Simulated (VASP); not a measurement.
All values below come from PBE GGA, VASP's PBE PAW potentials (set 64) (plane waves; VASP). Each cell was relaxed at this level.

Task: Which of these has an unstable (imaginary) mode at Γ?
(A) BaTiO3, Pm-3m (221)
(B) Tl, P6_3/mmc (194)
(C) AgI, F-43m (216)
(D) Mg3Sb2, P-3m1 (164)

Result: A, BaTiO3, Pm-3m (221). Its optical Γ-point modes are 251i (×3), 169 (×3), 285 (×3), 451 (×3) cm⁻¹.
